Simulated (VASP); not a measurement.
# LiF (LiF (Fm-3m)) (Fm-3m) in VASP: single point with r2SCAN

Aim: the single point of LiF (LiF (Fm-3m)) with r2SCAN.

All numbers are computed with VASP 6.6.1; they aren't measurements. Logs are shortened: lines on timing, memory, paths and dates and some standing lists are left out, and cuts for length are marked.

## (1) The cell of the first run

Symmetry: Fm-3m, No. 225, cubic system. Conventional cell: a = 3.990 Å, b = 3.990 Å, c = 3.990 Å, α = 90.00°, β = 90.00°, γ = 90.00°. Within 2.6 Å of Li (site symmetry m-3m) lie 6 F at 1.99 Å. F (site symmetry m-3m) has 6 Li at 1.99 Å within 2.6 Å.

## (2) Single point, r2SCAN

Input file POSCAR:

```
LiF
1.0
    0.0000000000      1.9948172196      1.9948172196
    1.9948172196      0.0000000000      1.9948172196
    1.9948172196      1.9948172196      0.0000000000
Li F
1 1
Direct
    0.0000000000      0.0000000000      0.0000000000
    0.5000000000      0.5000000000      0.5000000000
```

Input file INCAR.step1:

```
  ALGO = Normal
  EDIFF = 1E-4
  ENCUT = 520
  GGA = PE
  ISMEAR = -1
  LASPH = True
  LCHARG = False
  LREAL = False
  LWAVE = True
  NBANDS = 12
  NELM = 80
  PREC = Accurate
  SIGMA = 0.01
```

Input file INCAR.step2:

```
  ALGO = Normal
  EDIFF = 1E-6
  ENCUT = 520
  ISIF = 2
  ISMEAR = -1
  ISTART = 1
  LASPH = True
  LCHARG = True
  LELF = True
  LMIXTAU = True
  LREAL = False
  LVHAR = True
  LWAVE = False
  METAGGA = R2SCAN
  NBANDS = 12
  NELM = 80
  PREC = Accurate
  SIGMA = 0.01
```

Input file KPOINTS:

```
k-points
0
Gamma
  12 12 12
```

Potentials or basis: VASP PAW PBE potentials, release 64 (Li_sv, F).

The run is started by

```
> cat potpaw_PBE.64/Li_sv/POTCAR potpaw_PBE.64/F/POTCAR > POTCAR
> cp INCAR.step1 INCAR
> mpirun -np 1 vasp_std > vasp.out
> cp INCAR.step2 INCAR
> mpirun -np 1 vasp_std > vasp.out
```

OUTCAR:

```text
EDIFF = 1E-6
   ENCUT = 520
   ISIF = 2
   ISMEAR = -1
   ISTART = 1
   LASPH = True
   LREAL = False
   METAGGA = R2SCAN
   NELM = 80
   PREC = Accurate

 ion  position               nearest neighbor table
   1  0.000  0.000  0.000-   2 1.99   2 1.99   2 1.99   2 1.99   2 1.99   2 1.99
   2  0.500  0.500  0.500-   1 1.99   1 1.99   1 1.99   1 1.99   1 1.99   1 1.99

  LATTYP: Found a face centered cubic cell.
 ALAT       =     3.9896344392

  Lattice vectors:

 A1 = (   0.0000000000,   1.9948172196,   1.9948172196)
 A2 = (   1.9948172196,   0.0000000000,   1.9948172196)
 A3 = (   1.9948172196,   1.9948172196,   0.0000000000)

Analysis of symmetry for initial positions (statically):
=====================================================================
 Subroutine PRICEL returns:
 Original cell was already a primitive cell.

 Routine SETGRP: Setting up the symmetry group for a
 face centered cubic supercell.

 Subroutine GETGRP returns: Found 48 space group operations
 (whereof 48 operations were pure point group operations)
 out of a pool of 48 trial point group operations.

The static configuration has the point symmetry O_h .

Analysis of symmetry for dynamics (positions and initial velocities):
=====================================================================
 Subroutine PRICEL returns:
 Original cell was already a primitive cell.

 Routine SETGRP: Setting up the symmetry group for a
 face centered cubic supercell.

 Subroutine GETGRP returns: Found 48 space group operations
 (whereof 48 operations were pure point group operations)
 out of a pool of 48 trial point group operations.

The dynamic configuration has the point symmetry O_h .

 Subroutine INISYM returns: Found 48 space group operations
 (whereof 48 operations are pure point group operations),
 and found     1 'primitive' translations

----------------------------------------------------------------------------------------

                                     Primitive cell

  volume of cell :      15.8759

  direct lattice vectors                    reciprocal lattice vectors
     0.000000000  1.994817220  1.994817220    -0.250649531  0.250649531  0.250649531
     1.994817220  0.000000000  1.994817220     0.250649531 -0.250649531  0.250649531
     1.994817220  1.994817220  0.000000000     0.250649531  0.250649531 -0.250649531

  length of vectors
     2.821097566  2.821097566  2.821097566     0.434137722  0.434137722  0.434137722

  position of ions in fractional coordinates (direct lattice)
     0.000000000  0.000000000  0.000000000
     0.500000000  0.500000000  0.500000000

  ion indices of the primitive-cell ions
   primitive index   ion index
                 1           1
                 2           2

----------------------------------------------------------------------------------------

 KPOINTS: k-points

Automatic generation of k-mesh.
 Grid dimensions read from file:
 generate k-points for:   12   12   12

 Generating k-lattice:

  Cartesian coordinates                     Fractional coordinates (reciprocal lattice)
    -0.020887461  0.020887461  0.020887461     0.083333333  0.000000000  0.000000000
     0.020887461 -0.020887461  0.020887461     0.000000000  0.083333333  0.000000000
     0.020887461  0.020887461 -0.020887461     0.000000000  0.000000000  0.083333333

  Length of vectors
     0.036178144  0.036178144  0.036178144

  Shift w.r.t. Gamma in fractional coordinates (k-lattice)
     0.000000000  0.000000000  0.000000000

 Subroutine IBZKPT returns following result:
 ===========================================

 Found     72 irreducible k-points:

 Following reciprocal coordinates:
            Coordinates               Weight
  0.000000  0.000000  0.000000      1.000000
  0.083333  0.000000  0.000000      8.000000
  0.166667  0.000000  0.000000      8.000000
  0.250000  0.000000  0.000000      8.000000
  0.333333  0.000000  0.000000      8.000000
  0.416667  0.000000  0.000000      8.000000
[... 16 lines left out ...]
  0.500000  0.166667  0.000000     24.000000
 -0.416667  0.166667  0.000000     24.000000
 [... further k-points ...]
   k-points           NKPTS =     72   k-points in BZ     NKDIM =     72   number of bands    NBANDS=     12
   number of dos      NEDOS =    301   number of ions     NIONS =      2
   total plane-waves  NPLWV =  13824
   dimension x,y,z NGX =    24 NGY =   24 NGZ =   24
   dimension x,y,z NGXF=    48 NGYF=   48 NGZF=   48
   ions per type =               1   1
   NGX,Y,Z   is equivalent  to a cutoff of  14.14, 14.14, 14.14 a.u.
   NGXF,Y,Z  is equivalent  to a cutoff of  28.29, 28.29, 28.29 a.u.
 SYSTEM =  unknown system
   PREC   = accura    normal or accurate (medium, high low for compatibility)
   ISTART =      1    job   : 0-new  1-cont  2-samecut
   ICHARG =      0    charge: 1-file 2-atom 10-const
   ISPIN  =      1    spin polarized calculation?
   LNONCOLLINEAR =      F non collinear calculations
   LSORBIT =      F    spin-orbit coupling
   LASPH  =      T    aspherical Exc in radial PAW
   ENCUT  =  520.0 eV  38.22 Ry    6.18 a.u.   5.25  5.25  5.25*2*pi/ulx,y,z
   NELM   =     80;   NELMIN=  2; NELMDL=  0     # of ELM steps
   EDIFF  = 0.1E-05   stopping-criterion for ELM
   LREAL  =      F    real-space projection
   EDIFFG = 0.1E-04   stopping-criterion for IOM
   NSW    =      0    number of steps for IOM
   IBRION =     -1    ionic relax: 0-MD 1-quasi-New 2-CG
   NFREE  =      0    steps in history (QN), initial steepest desc. (CG)
   ISIF   =      2    stress and relaxation
   ISYM   =      2    0-nonsym 1-usesym 2-fastsym
   POTIM  = 0.5000    time-step for ionic-motion
   TEBEG  =    0.0;   TEEND  =   0.0 temperature during run
   PSTRESS=    0.0 pullay stress
   NELECT =      10.0000    total number of electrons
   NUPDOWN=      -1.0000    fix difference up-down
   EMIN   =  10.00;   EMAX   =-10.00  energy-range for DOS
   EFERMI =   0.00;   METHOD = LEGACY
   ISMEAR =    -1;   SIGMA  =   0.01  broadening in eV -4-tet -1-fermi 0-gaus
   EFERMI_NEDOS =   21; number of points for ismear=-14 and -15
   IALGO  =     38    algorithm
   IMIX   =      4    mixing-type and parameters
     AMIX     =   0.40;   BMIX     =  1.00
     AMIX_MAG =   1.60;   BMIX_MAG =  1.00
  volume/ion in A,a.u.               =       7.94        53.57
  Fermi-wavevector in a.u.,A,eV,Ry     =   1.403336  2.651921 26.794667  1.969352
  Thomas-Fermi vector in A             =   2.526008
   LORBIT       =      0    0 simple, 1 ext, 2 COOP (PROOUT), +10 PAW based schemes
   METAGGA = R2SCAN    functional components
   LHFCALC =     F    Hartree Fock is set to
   AEXX    =    0.0000 exact exchange contribution
   IVDW    =     0    specifies the selected vdW correction
   LEPSILON=     F    determine dielectric tensor
   LRPA    =     F    only Hartree local field effects (RPA)
 non-spin polarized calculation
  energy-cutoff  :      520.00
  volume of cell :       15.88
 maximum number of plane-waves:       444
 NGX is ok and might be reduce to    24
   NGX = 11   NGY = 11   NGZ = 11

 number of electron       9.9999997 magnetization

 Free energy of the ion-electron system (eV)
  ---------------------------------------------------
  ext. energy  EPLUGINS =         0.00000000
  ---------------------------------------------------
  free energy    TOTEN  =       -11.90313733 eV

  energy without entropy =      -11.90313733  energy(sigma->0) =      -11.90313733

 E-fermi :  -1.1204     XC(G=0): -10.6978

 val. band max:       -1.4638905568   @ k =   0.0000   0.0000   0.0000
 cond. band min:       9.0898628067   @ k =   0.0000   0.0000   0.0000
 fundamental gap:     10.5537533635
 Fermi energy:        -1.1204204522

 k-point     1 :       0.0000    0.0000    0.0000
  band No.  band energies     occupation
      1     -43.4746      2.00000
      2     -22.6390      2.00000
      3      -1.4639      2.00000
      4      -1.4639      2.00000
      5      -1.4639      2.00000
      6       9.0899      0.00000
      7      24.3070      0.00000
      8      24.3070      0.00000
      9      24.3071      0.00000
     10      25.0294      0.00000
     11      25.0294      0.00000
     12      25.0305      0.00000

 k-point     2 :       0.0833    0.0000    0.0000
  band No.  band energies     occupation
      1     -43.4704      2.00000
      2     -22.6122      2.00000
      3      -1.6674      2.00000
      4      -1.4817      2.00000
      5      -1.4817      2.00000
      6       9.2873      0.00000
      7      21.9753      0.00000
      8      23.5080      0.00000
      9      23.5085      0.00000
     10      25.5690      0.00000
     11      25.5693      0.00000
     12      26.0093      0.00000

 k-point     3 :       0.1667    0.0000    0.0000
  band No.  band energies     occupation
      1     -43.4586      2.00000
      2     -22.5366      2.00000
      3      -2.1924      2.00000
      4      -1.5298      2.00000
      5      -1.5298      2.00000
      6       9.7723      0.00000
      7      19.6483      0.00000
      8      22.2213      0.00000
      9      22.2220      0.00000
     10      26.5079      0.00000
     11      26.5079      0.00000
     12      26.7904      0.00000
[... 286 lines left out ...]
 k-point    23 :       0.5000    0.1667    0.0000
  band No.  band energies     occupation
      1     -43.4062      2.00000
      2     -22.1374      2.00000
      3      -3.9015      2.00000
      4      -2.3179      2.00000
      5      -1.9273      2.00000
      6      11.7109      0.00000
      7      16.2389      0.00000
      8      19.5122      0.00000
      9      19.6487      0.00000
     10      26.9200      0.00000
     11      32.6758      0.00000
     12      32.7557      0.00000

 k-point    24 :      -0.4167    0.1667    0.0000
  band No.  band energies     occupation
      1     -43.4050      2.00000
      2     -22.1314      2.00000
      3      -3.9035      2.00000
      4      -2.4315      2.00000
      5      -1.8433      2.00000
      6      11.6700      0.00000
      7      16.1175      0.00000
      8      19.5166      0.00000
      9      19.6312      0.00000
     10      28.4663      0.00000
     11      31.5608      0.00000
     12      31.5857      0.00000

 [... further k-points ...]
[... 5 lines left out ...]
  --------------------------------------------------------------------------------------
  -------------------------------------------------------------------------------------
  Total       -0.0746838     -0.0746838     -0.0746838      0.0000000      0.0000000     -0.0000000
  in kB       -7.5369836     -7.5369836     -7.5369836      0.0000000      0.0000000     -0.0000000
  external PRESSURE =      -7.5369836 kB  Pullay stress =       0.0000000 kB

 VOLUME and BASIS-vectors are now :
 -----------------------------------------------------------------------------
  energy-cutoff  :      520.00
  volume of cell :       15.88
      direct lattice vectors                 reciprocal lattice vectors
     0.000000000  1.994817220  1.994817220    -0.250649531  0.250649531  0.250649531
     1.994817220  0.000000000  1.994817220     0.250649531 -0.250649531  0.250649531
     1.994817220  1.994817220  0.000000000     0.250649531  0.250649531 -0.250649531

 POSITION                                       TOTAL-FORCE (eV/Angst)
 -----------------------------------------------------------------------------------
      0.00000      0.00000      0.00000         0.000000      0.000000      0.000000
      1.99482      1.99482      1.99482        -0.000000     -0.000000     -0.000000
 -----------------------------------------------------------------------------------
    total drift:                               -0.000000     -0.000000      0.000000

  FREE ENERGIE OF THE ION-ELECTRON SYSTEM (eV)
  ---------------------------------------------------
  free  energy   TOTEN  =       -11.9031373268 eV

  energy  without entropy=      -11.9031373268  energy(sigma->0) =      -11.90313733
```

Run time: 41 s. Hardware: 1 thread of Intel Xeon Platinum 8488C (Sapphire Rapids), shared host; peak memory 0.14 GiB.

What came out:

- Free energy: -11.9031 eV
- Band gap on the k mesh: 10.55 eV, direct

Caveat: the cutoff is under 1.25 times the usual one of these potentials, so pressure, stress and relaxed cells hold a basis-set (Pulay) error; the PAW data sets were made with another functional, which shifts forces and pressure a little. A k mesh can miss the band edges.
